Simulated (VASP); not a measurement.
# MnPbO3 (Pm-3m) in VASP: further runs

The runs below take MnPbO3 through single point, with LDA, r2SCAN.

All numbers are computed with VASP 6.6.1; they aren't measurements. Logs are shortened: lines on timing, memory, paths and dates and some standing lists are left out, and cuts for length are marked.

## (1) The cell of the first run

It takes space group Pm-3m (No. 221, cubic). The conventional cell has a = 3.860 Å, b = 3.860 Å, c = 3.860 Å, α = 90.00°, β = 90.00°, γ = 90.00°. Mn (site symmetry m-3m) has 6 O at 1.93 Å within 2.6 Å. Within 2.6 Å of O (site symmetry 4/mmm) lie 2 Mn at 1.93 Å. Within 3.6 Å of Pb (site symmetry m-3m) lie 12 O at 2.73 Å and 8 Mn at 3.34 Å.

## (2) Single point, LDA, collinear spin, ferromagnetic start

Contents of INCAR:

```
SYSTEM = MnPbO3
ALGO = Normal
EDIFF = 1E-6
ENCUT = 520
ISIF = 2
ISMEAR = -1
ISPIN = 2
LASPH = .True.
LCHARG = .False.
LMAXMIX = 4
LORBIT = 11
LREAL = .False.
LWAVE = .False.
MAGMOM = 2.7 0 0 0 0
NBANDS = 34
NELM = 150
PREC = Accurate
SIGMA = 0.1
```

Contents of KPOINTS:

```
k-points
0
Gamma
  5 5 5
  0 0 0
```

Contents of POSCAR:

```
MnPbO3
1.0
    3.8603974400      0.0000000000      0.0000000000
    0.0000000000      3.8603974400      0.0000000000
    0.0000000000      0.0000000000      3.8603974400
Mn O Pb
1 3 1
Direct
    0.0000000000      0.0000000000      0.0000000000
    0.5000000000      0.0000000000      0.0000000000
    0.0000000000      0.5000000000      0.0000000000
    0.0000000000      0.0000000000      0.5000000000
    0.5000000000      0.5000000000      0.5000000000
```

Potentials or basis: VASP PAW LDA potentials, release 64 (Mn_pv, O, Pb_d).

Started as:

```
> cat potpaw_LDA.64/Mn_pv/POTCAR potpaw_LDA.64/O/POTCAR potpaw_LDA.64/Pb_d/POTCAR > POTCAR
> mpirun -np 1 vasp_std > vasp.out
```

OUTCAR:

```text
SYSTEM = MnPbO3
   EDIFF = 1E-6
   ENCUT = 520
   ISIF = 2
   ISMEAR = -1
   ISPIN = 2
   LASPH = .True.
   LORBIT = 11
   LREAL = .False.
   NELM = 150
   PREC = Accurate

 ion  position               nearest neighbor table
   1  0.000  0.000  0.000-   2 1.93   3 1.93   4 1.93   4 1.93   3 1.93   2 1.93   5 3.34   5 3.34
                             5 3.34   5 3.34   5 3.34   5 3.34   5 3.34   5 3.34
   2  0.500  0.000  0.000-   1 1.93   1 1.93   5 2.73   5 2.73   5 2.73   5 2.73
   3  0.000  0.500  0.000-   1 1.93   1 1.93   5 2.73   5 2.73   5 2.73   5 2.73
   4  0.000  0.000  0.500-   1 1.93   1 1.93   5 2.73   5 2.73   5 2.73   5 2.73
   5  0.500  0.500  0.500-   2 2.73   3 2.73   4 2.73   2 2.73   3 2.73   2 2.73   4 2.73   2 2.73
                             3 2.73   4 2.73   3 2.73   4 2.73   1 3.34   1 3.34   1 3.34   1 3.34

  LATTYP: Found a simple cubic cell.
 ALAT       =     3.8603974400

  Lattice vectors:

 A1 = (   3.8603974400,   0.0000000000,   0.0000000000)
 A2 = (   0.0000000000,   3.8603974400,   0.0000000000)
 A3 = (   0.0000000000,   0.0000000000,   3.8603974400)

Analysis of symmetry for initial positions (statically):
=====================================================================
 Subroutine PRICEL returns:
 Original cell was already a primitive cell.

 Routine SETGRP: Setting up the symmetry group for a
 simple cubic supercell.

 Subroutine GETGRP returns: Found 48 space group operations
 (whereof 48 operations were pure point group operations)
 out of a pool of 48 trial point group operations.

The static configuration has the point symmetry O_h .

Analysis of symmetry for dynamics (positions and initial velocities):
=====================================================================
 Subroutine PRICEL returns:
 Original cell was already a primitive cell.

 Routine SETGRP: Setting up the symmetry group for a
 simple cubic supercell.

 Subroutine GETGRP returns: Found 48 space group operations
 (whereof 48 operations were pure point group operations)
 out of a pool of 48 trial point group operations.

The dynamic configuration has the point symmetry O_h .

Analysis of structural, dynamic, and magnetic symmetry:
=====================================================================
 Subroutine PRICEL returns:
 Original cell was already a primitive cell.

 Routine SETGRP: Setting up the symmetry group for a
 simple cubic supercell.

 Subroutine GETGRP returns: Found 48 space group operations
 (whereof 48 operations were pure point group operations)
 out of a pool of 48 trial point group operations.

The overall configuration has the point symmetry O_h .

 Subroutine INISYM returns: Found 48 space group operations
 (whereof 48 operations are pure point group operations),
 and found     1 'primitive' translations

----------------------------------------------------------------------------------------

                                     Primitive cell

  volume of cell :      57.5302

  direct lattice vectors                    reciprocal lattice vectors
     3.860397440  0.000000000  0.000000000     0.259040686  0.000000000  0.000000000
     0.000000000  3.860397440  0.000000000     0.000000000  0.259040686  0.000000000
     0.000000000  0.000000000  3.860397440     0.000000000  0.000000000  0.259040686

  length of vectors
     3.860397440  3.860397440  3.860397440     0.259040686  0.259040686  0.259040686

  position of ions in fractional coordinates (direct lattice)
     0.000000000  0.000000000  0.000000000
     0.500000000  0.000000000  0.000000000
     0.000000000  0.500000000  0.000000000
     0.000000000  0.000000000  0.500000000
     0.500000000  0.500000000  0.500000000

  ion indices of the primitive-cell ions
   primitive index   ion index
                 1           1
                 2           2
                 3           3
                 4           4
                 5           5

----------------------------------------------------------------------------------------

 KPOINTS: k-points

Automatic generation of k-mesh.
[... 24 lines left out ...]
  0.200000  0.000000  0.000000      6.000000
  0.400000  0.000000  0.000000      6.000000
  0.200000  0.200000  0.000000     12.000000
  0.400000  0.200000  0.000000     24.000000
  0.400000  0.400000  0.000000     12.000000
  0.200000  0.200000  0.200000      8.000000
  0.400000  0.200000  0.200000     24.000000
  0.400000  0.400000  0.200000     24.000000
  0.400000  0.400000  0.400000      8.000000
   k-points           NKPTS =     10   k-points in BZ     NKDIM =     10   number of bands    NBANDS=     34
   number of dos      NEDOS =    301   number of ions     NIONS =      5
   total plane-waves  NPLWV =  27000
   dimension x,y,z NGX =    30 NGY =   30 NGZ =   30
   dimension x,y,z NGXF=    60 NGYF=   60 NGZF=   60
   ions per type =               1   3   1
   NGX,Y,Z   is equivalent  to a cutoff of  12.92, 12.92, 12.92 a.u.
   NGXF,Y,Z  is equivalent  to a cutoff of  25.84, 25.84, 25.84 a.u.
 SYSTEM =  MnPbO3
   PREC   = accura    normal or accurate (medium, high low for compatibility)
   ISTART =      0    job   : 0-new  1-cont  2-samecut
   ICHARG =      2    charge: 1-file 2-atom 10-const
   ISPIN  =      2    spin polarized calculation?
   LNONCOLLINEAR =      F non collinear calculations
   LSORBIT =      F    spin-orbit coupling
   LASPH  =      T    aspherical Exc in radial PAW
   ENCUT  =  520.0 eV  38.22 Ry    6.18 a.u.   7.18  7.18  7.18*2*pi/ulx,y,z
   NELM   =    150;   NELMIN=  2; NELMDL= -5     # of ELM steps
   EDIFF  = 0.1E-05   stopping-criterion for ELM
   LREAL  =      F    real-space projection
   EDIFFG = 0.1E-04   stopping-criterion for IOM
   NSW    =      0    number of steps for IOM
   IBRION =     -1    ionic relax: 0-MD 1-quasi-New 2-CG
   NFREE  =      0    steps in history (QN), initial steepest desc. (CG)
   ISIF   =      2    stress and relaxation
   ISYM   =      2    0-nonsym 1-usesym 2-fastsym
   POTIM  = 0.5000    time-step for ionic-motion
   TEBEG  =    0.0;   TEEND  =   0.0 temperature during run
   PSTRESS=    0.0 pullay stress
   NELECT =      45.0000    total number of electrons
   NUPDOWN=      -1.0000    fix difference up-down
   EMIN   =  10.00;   EMAX   =-10.00  energy-range for DOS
   EFERMI =   0.00;   METHOD = LEGACY
   ISMEAR =    -1;   SIGMA  =   0.10  broadening in eV -4-tet -1-fermi 0-gaus
   EFERMI_NEDOS =   21; number of points for ismear=-14 and -15
   IALGO  =     38    algorithm
   IMIX   =      4    mixing-type and parameters
     AMIX     =   0.40;   BMIX     =  1.00
     AMIX_MAG =   1.60;   BMIX_MAG =  1.00
  volume/ion in A,a.u.               =      11.51        77.65
  Fermi-wavevector in a.u.,A,eV,Ry     =   1.508390  2.850444 30.956526  2.275240
  Thomas-Fermi vector in A             =   2.618851
   LORBIT       =     11    0 simple, 1 ext, 2 COOP (PROOUT), +10 PAW based schemes
   GGA     = CA    functional components
   LHFCALC =     F    Hartree Fock is set to
   AEXX    =    0.0000 exact exchange contribution
   IVDW    =     0    specifies the selected vdW correction
   LEPSILON=     F    determine dielectric tensor
   LRPA    =     F    only Hartree local field effects (RPA)
 spin polarized calculation
  energy-cutoff  :      520.00
  volume of cell :       57.53
 maximum number of plane-waves:      1562
 NGX is ok and might be reduce to    30
   NGX = 15   NGY = 15   NGZ = 15

 number of electron      45.0000010 magnetization       2.9206501

 Free energy of the ion-electron system (eV)
  ---------------------------------------------------
  ext. energy  EPLUGINS =         0.00000000
  ---------------------------------------------------
  free energy    TOTEN  =       -38.44235953 eV

  energy without entropy =      -38.37863622  energy(sigma->0) =      -38.41049787

 E-fermi :   6.5608     XC(G=0): -12.4138

 val. band max:        6.5065168100   @ k =   0.2000   0.2000   0.0000
 cond. band min:       6.5857210186   @ k =   0.4000   0.2000   0.2000
 fundamental gap:      0.0792042086
 Fermi energy:         6.5607578119

 spin component 1

 k-point     1 :       0.0000    0.0000    0.0000
  band No.  band energies     occupation
      1     -43.2663      1.00000
      2     -43.2662      1.00000
      3     -43.2662      1.00000
      4     -12.2961      1.00000
      5     -10.6690      1.00000
      6     -10.6690      1.00000
[... 359 lines left out ...]
     33      21.0989      0.00000
     34      23.1402      0.00000
 Fermi energy:         6.5607578119

 spin component 2

 k-point     1 :       0.0000    0.0000    0.0000
  band No.  band energies     occupation
      1     -40.5194      1.00000
      2     -40.5194      1.00000
      3     -40.5194      1.00000
      4     -12.1741      1.00000
      5     -10.5548      1.00000
      6     -10.5548      1.00000
[... 359 lines left out ...]
     33      21.3670      0.00000
     34      23.2373      0.00000

------------------------ aborting loop because EDIFF is reached ----------------------------------------

  FORCE on cell =-STRESS in cart. coord.  units (eV):
  Direction    XX          YY          ZZ          XY          YZ          ZX
  --------------------------------------------------------------------------------------
  -------------------------------------------------------------------------------------
  Total       -3.9336738     -3.9336738     -3.9336738      0.0000000      0.0000000     -0.0000000
  in kB     -109.5501234   -109.5501234   -109.5501234      0.0000000      0.0000000     -0.0000000
  external PRESSURE =    -109.5501234 kB  Pullay stress =       0.0000000 kB

 VOLUME and BASIS-vectors are now :
 -----------------------------------------------------------------------------
  energy-cutoff  :      520.00
  volume of cell :       57.53
      direct lattice vectors                 reciprocal lattice vectors
     3.860397440  0.000000000  0.000000000     0.259040686  0.000000000  0.000000000
     0.000000000  3.860397440  0.000000000     0.000000000  0.259040686  0.000000000
     0.000000000  0.000000000  3.860397440     0.000000000  0.000000000  0.259040686

 POSITION                                       TOTAL-FORCE (eV/Angst)
 -----------------------------------------------------------------------------------
      0.00000      0.00000      0.00000         0.000000      0.000000      0.000000
      1.93020      0.00000      0.00000         0.000000      0.000000      0.000000
      0.00000      1.93020      0.00000         0.000000      0.000000      0.000000
      0.00000      0.00000      1.93020         0.000000      0.000000      0.000000
      1.93020      1.93020      1.93020         0.000000      0.000000      0.000000
 -----------------------------------------------------------------------------------
    total drift:                                0.000000     -0.000000      0.000000

  FREE ENERGIE OF THE ION-ELECTRON SYSTEM (eV)
  ---------------------------------------------------
  free  energy   TOTEN  =       -38.4423595271 eV

  energy  without entropy=      -38.3786362213  energy(sigma->0) =      -38.41049787

 total charge

# of ion       s       p       d       tot
------------------------------------------
    1        0.318   6.401   4.922  11.642
    2        1.562   3.383   0.000   4.945
    3        1.562   3.383   0.000   4.945
    4        1.562   3.383   0.000   4.945
    5        1.503   0.383   9.866  11.752
--------------------------------------------------
tot          6.508  16.932  14.788  38.228

 magnetization (x)

# of ion       s       p       d       tot
------------------------------------------
    1        0.008   0.009   2.653   2.670
    2        0.004   0.033   0.000   0.037
    3        0.004   0.033   0.000   0.037
    4        0.004   0.033   0.000   0.037
    5       -0.025   0.020   0.001  -0.004
--------------------------------------------------
tot         -0.005   0.128   2.654   2.778
```

Wall time 66 s (1 thread of Intel Xeon 8259CL, shared host); peak memory 0.18 GiB.

Results:

```
Free energy                                           : -38.4424 eV
Pressure                                              : -11.0 GPa
Net moment                                            : 2.92 μB per cell
Site moments                                          : Mn +2.67; O +0.04; Pb -0.00 μB
Valence electrons inside the program's atomic spheres : Mn 11.64; O 4.95; Pb 11.75
```

Levels at points of the mesh, in eV from the Fermi level:
Spin up:
| k point | band 21 | band 22 | band 23 | band 24 | band 25 | band 26 | band 27 | band 28 |
| --- | --- | --- | --- | --- | --- | --- | --- | --- |
| (0.00, 0.00, 0.00) | -2.10 | -1.75 | -1.75 | -1.75 | -0.81 | -0.81 | 7.60 | 7.60 |
Spin down:
| k point | band 18 | band 19 | band 20 | band 21 | band 22 | band 23 | band 24 | band 25 |
| --- | --- | --- | --- | --- | --- | --- | --- | --- |
| (0.00, 0.00, 0.00) | -1.95 | -1.68 | -1.68 | -1.68 | 0.07 | 0.07 | 0.07 | 1.27 |

Caveat: the cell stands under tension; spin-orbit coupling is left out, which moves the levels of the heavy elements; a cell with one magnetic atom can't hold antiferromagnetic order, which such compounds often take; semilocal functionals often make such compounds metallic where correlation or magnetic order opens a gap, which also shifts bond lengths. With open d or f shells a metallic result of LDA can be an artefact of self-interaction; +U or a hybrid may open a gap.

## (3) Single point, r2SCAN, collinear spin, ferromagnetic start

POSCAR is that of step 2.

Contents of INCAR.step1:

```
SYSTEM = MnPbO3
PREC = Accurate ; ENCUT = 520
ISMEAR = -1 ; SIGMA = 0.1
LREAL = .FALSE. ; LASPH = .TRUE.
NELM = 150 ; ISPIN = 2
MAGMOM = 2.7 0 0 0 0 ; LMAXMIX = 4
NBANDS = 34 ; GGA = PE
ALGO = Normal ; EDIFF = 1E-4
LWAVE = .TRUE. ; LCHARG = .FALSE.
```

Contents of INCAR.step2:

```
SYSTEM = MnPbO3
PREC = Accurate ; ENCUT = 520
EDIFF = 1E-6 ; ISMEAR = -1
SIGMA = 0.1 ; LREAL = .FALSE.
LASPH = .TRUE. ; NELM = 150
ALGO = Normal ; ISIF = 2
LWAVE = .FALSE. ; LCHARG = .FALSE.
ISPIN = 2 ; MAGMOM = 2.7 0 0 0 0
LORBIT = 11 ; LMAXMIX = 4
METAGGA = R2SCAN ; LMIXTAU = .TRUE.
NBANDS = 34 ; ISTART = 1
```

Contents of KPOINTS:

```
regular mesh
0
G
  5 5 5
  0 0 0
```

Potentials or basis: VASP PAW PBE potentials, release 64 (Mn_pv, O, Pb_d).

Started as:

```
> cat potpaw_PBE.64/Mn_pv/POTCAR potpaw_PBE.64/O/POTCAR potpaw_PBE.64/Pb_d/POTCAR > POTCAR
> cp INCAR.step1 INCAR
> mpirun -np 1 vasp_std > vasp.out
> cp INCAR.step2 INCAR
> mpirun -np 1 vasp_std > vasp.out
```

It took 6.1 min on 1 thread of Intel Xeon 8259CL, shared host; peak memory 0.22 GiB.

The run converged. Its results:

* Free energy: -97.1797 eV
* Pressure: -2.1 GPa
* Band gap on the k mesh: zero (filled and empty bands overlap)
* Net moment: 3.01 μB per cell
* Site moments: Mn +3.02; O -0.02; Pb -0.03 μB
* Valence electrons inside the program's atomic spheres: Mn 11.55; O 5.02; Pb 11.72

Levels at points of the mesh, in eV from the Fermi level:
Spin up:
```tsv
k point	band 20	band 21	band 22	band 23	band 24	band 25	band 26	band 27	band 28	band 29
(0.00, 0.00, 0.00)	-1.92	-1.92	-1.43	-1.43	-1.43	-0.84	-0.84	8.60	8.60	8.60
```
Spin down:
| k point | band 18 | band 19 | band 20 | band 21 | band 22 | band 23 | band 24 | band 25 |
| --- | --- | --- | --- | --- | --- | --- | --- | --- |
| (0.00, 0.00, 0.00) | -1.80 | -1.58 | -1.58 | -1.58 | 1.34 | 1.34 | 1.34 | 1.95 |

Caveat: the PAW data sets were made with another functional, which shifts forces and pressure a little; spin-orbit coupling is left out, which moves the levels of the heavy elements; a cell with one magnetic atom can't hold antiferromagnetic order, which such compounds often take; semilocal functionals often make such compounds metallic where correlation or magnetic order opens a gap, which also shifts bond lengths. With open d or f shells a metallic result of r2SCAN can be an artefact of self-interaction; +U or a hybrid may open a gap.

The gap in the log of VASP goes by the Fermi energy; the results here count the filled bands.